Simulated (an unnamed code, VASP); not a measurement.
# Cu8Cl (Cl/Cu(110)) in two plane-wave programs, part 3 of 3

One calculation is typed for both programs; each brings its own data sets. How far apart do they land? Of the first pair: The structure shown is the start of the unnamed-code relaxation below; VASP solves that cell, so the two are compared at the walk's first step.

VASP 6.6.1 and the unnamed code.

So far. Step 4 (Side by side): The forces differ by 13 meV/Å r.m.s., which is 1.5 % of the r.m.s. force of 0.860 eV/Å (both taken over all components). Where the cell holds vacuum, a pressure given here is an average over it and none of the material. Step 5 (unnamed code: relaxation, PBE): This is the run of step 2 again, met here at its other cell.

### Step 6. VASP: single point, PBE, relaxed atoms in a fixed cell, pair 2

Level of this step: PBE, no spin polarisation; plane waves and PAW (Cu, Cl) (VASP).

The same cell, functional, mesh and smearing now go to VASP, with its own data sets.

INCAR

```
SYSTEM = Cu8Cl
PREC = Accurate
ENCUT = 520
EDIFF = 1E-06
NELM = 120
ISMEAR = -1
SIGMA = 0.1
LREAL = .FALSE.
ALGO = Normal
GGA = PE
NBANDS = 117
LASPH = .TRUE.
LORBIT = 11
LWAVE = .FALSE.
LCHARG = .FALSE.
ISIF = 2
LDIPOL = .TRUE.
IDIPOL = 3
DIPOL = 0.5 0.5 0.496
LVHAR = .TRUE.
GGA_COMPAT = .FALSE.
NELMDL = -8
KPAR = 4
```

POSCAR

```
Cu8Cl
1.0
    7.2200000000      0.0000000000      0.0000000000
    0.0000000000      5.1053109602      0.0000000000
    0.0000000000      0.0000000000     22.7552629733
Cu Cl
16 2
Direct
    0.2500000000      0.2500000000      0.3955128979
    0.0000000000      0.0000000000      0.4516022405
    0.2500000000      0.2500000000      0.5059491662
    0.0000000000      0.9994556009      0.5643189552
    0.2500000000      0.7500000000      0.3955128979
    0.0000000000      0.5000000000      0.4516022405
    0.2500000000      0.7500000000      0.5093929510
    0.0000000000      0.5005443991      0.5643189552
    0.7500000000      0.2500000000      0.3955128979
    0.5000000000      0.0000000000      0.4516022405
    0.7500000000      0.2500000000      0.5059491662
    0.5000000000      0.9994556009      0.5643189552
    0.7500000000      0.7500000000      0.3955128979
    0.5000000000      0.5000000000      0.4516022405
    0.7500000000      0.7500000000      0.5093929510
    0.5000000000      0.5005443991      0.5643189552
    0.2500000000      0.2500000000      0.6267079732
    0.7500000000      0.2500000000      0.6267079732
```

KPOINTS

```
Automatic mesh
0
Gamma
6 6 1
0 0 0
```

Potentials, in the order of the species: Cu and Cl (PBE family, release 64).

Started as:

```sh
mpirun -np 4 vasp_std
```

Log:

```text
[banner, memory and clock lines left out]
running    4 mpi-ranks, on    1 nodes
[...]
[... a notice as in an earlier step ...]

 LDA part: xc-table for (Slater+PW92), standard interpolation
 POSCAR, INCAR and KPOINTS ok, starting setup
[...]
entering main loop
       N       E                     dE             d eps       ncg     rms          rms(c)
DAV:   1     0.173978765220E+04    0.17398E+04   -0.76365E+04  3744   0.171E+03
DAV:   2     0.170425427733E+03   -0.15694E+04   -0.15092E+04  3744   0.398E+02
DAV:   3    -0.380698109653E+02   -0.20850E+03   -0.19439E+03  4500   0.192E+02
DAV:   4    -0.702427488875E+02   -0.32173E+02   -0.30311E+02  5840   0.650E+01
[...]
DAV:  32    -0.595677794189E+02   -0.23724E-05   -0.21198E-07  2438   0.307E-03    0.436E-04
DAV:  33    -0.595677808516E+02   -0.14327E-05   -0.10735E-07  2321   0.271E-03    0.232E-04
DAV:  34    -0.595677814295E+02   -0.57787E-06   -0.50675E-08  2373   0.236E-03
   1 F= -.59567781E+02 E0= -.59490545E+02  d E =-.154473E+00
```

OUTCAR, selected parts (step 6):

```text
  Total       -7.6501912     -4.1563645     -1.2038962      0.0000000      0.0000000      0.0000000
  in kB      -14.6130751     -7.9393136     -2.2996322      0.0000000      0.0000000      0.0000000
  external PRESSURE =      -8.2840069 kB  Pullay stress =       0.0000000 kB

 POSITION                                       TOTAL-FORCE (eV/Angst)
 -----------------------------------------------------------------------------------
      1.80500      1.27633      9.00000        -0.000000     -0.000000      0.236775
      0.00000      0.00000     10.27633         0.000000     -0.051573     -0.279798
      1.80500      1.27633     11.51301         0.000000     -0.000000      0.011681
      0.00000      5.10253     12.84123         0.000000      0.004583      0.025528
      1.80500      3.82898      9.00000         0.000000     -0.000000      0.267959
      0.00000      2.55266     10.27633         0.000000      0.051573     -0.279798
      1.80500      3.82898     11.59137         0.000000     -0.000000     -0.001794
      0.00000      2.55543     12.84123         0.000000     -0.004583      0.025528
      5.41500      1.27633      9.00000        -0.000000     -0.000000      0.236775
      3.61000      0.00000     10.27633         0.000000     -0.051573     -0.279798
      5.41500      1.27633     11.51301         0.000000     -0.000000      0.011681
      3.61000      5.10253     12.84123         0.000000      0.004583      0.025528
      5.41500      3.82898      9.00000         0.000000     -0.000000      0.267959
      3.61000      2.55266     10.27633        -0.000000      0.051573     -0.279798
[...]
-----------------------------------------------------------------------------------
    total drift:                                0.000000      0.000000      0.003330

  FREE ENERGIE OF THE ION-ELECTRON SYSTEM (eV)
  ---------------------------------------------------
  free  energy   TOTEN  =       -59.5677814295 eV

  energy  without entropy=      -59.4133084575  energy(sigma->0) =      -59.49054494

[... 2 parts as in an earlier step ...]

[... 1 further part left out ...]
[key lines of the parts left out:]
E-fermi :  -1.4915
```

### Step 7. Side by side

What differs besides the data sets and the points named for the pairs above, as far as they apply: the data sets hold 318 valence electrons in the unnamed code (on its default PAW (the set named soft_2) files) and 190 in VASP. Total energies have different zeros and are not compared.

Both answers:

```csv
quantity,unnamed code,VASP,difference
"work function, lower of the two faces (eV)",4.35,4.33,+0.02
"work function, higher of the two faces (eV)",5.25,5.24,+0.01
```

Forces on 7 of the 18 atoms, those with the largest forces and the largest differences (eV/Å; atoms numbered as in POSCAR):

```csv
atom,"unnamed code x, y, z","VASP x, y, z"
Cu1,"0.000, 0.000, 0.265","0.000, 0.000, 0.237"
Cu2,"0.000, -0.053, -0.282","0.000, -0.052, -0.280"
Cu5,"0.000, 0.000, 0.297","0.000, 0.000, 0.268"
Cu6,"0.000, 0.053, -0.282","0.000, 0.052, -0.280"
Cu10,"0.000, -0.053, -0.282","0.000, -0.052, -0.280"
Cu13,"0.000, 0.000, 0.297","0.000, 0.000, 0.268"
Cu14,"0.000, 0.053, -0.282","0.000, 0.052, -0.280"
```

The forces differ by 10 meV/Å r.m.s., which is 10.1 % of the r.m.s. force of 0.104 eV/Å (both taken over all components). Where the cell holds vacuum, a pressure given here is an average over it and none of the material.

### Step 8. Outcome

| Item | Value |
| --- | --- |
| r.m.s. force difference (single point, PBE, start cell, pair 1) | 1.5 % of the r.m.s. force |
| r.m.s. force difference (single point, PBE, relaxed atoms in a fixed cell, pair 2) | 10 meV/Å |

**Reading.** The r.m.s. force difference is 10 meV/Å (single point, PBE, relaxed atoms in a fixed cell, pair 2), within the 12 meV/Å picked in this series as the mark of a large difference. The data sets hold unlike numbers of valence electrons (318 in the unnamed code and 190 in VASP), so part of the differences may come from the potentials. Such differences can come from data sets, numerical settings and the points named under the comparisons, not from the functional's error against experiment.

[Lines on the potential files, build, host, timing and source positions are cut from VASP's logs without a mark.]

[Logs are printed without paths, hosts, clocks, repeated set-up lines and the standing remarks that a program may print on its own settings, such as how far it seeks lower states.]

[Hosts, paths, dates, database ids (printed as entryN), source tags and the programs' standing remarks are cut or masked in the printed files.]

[VASP runs that did not converge can be left out without a line of their own.]
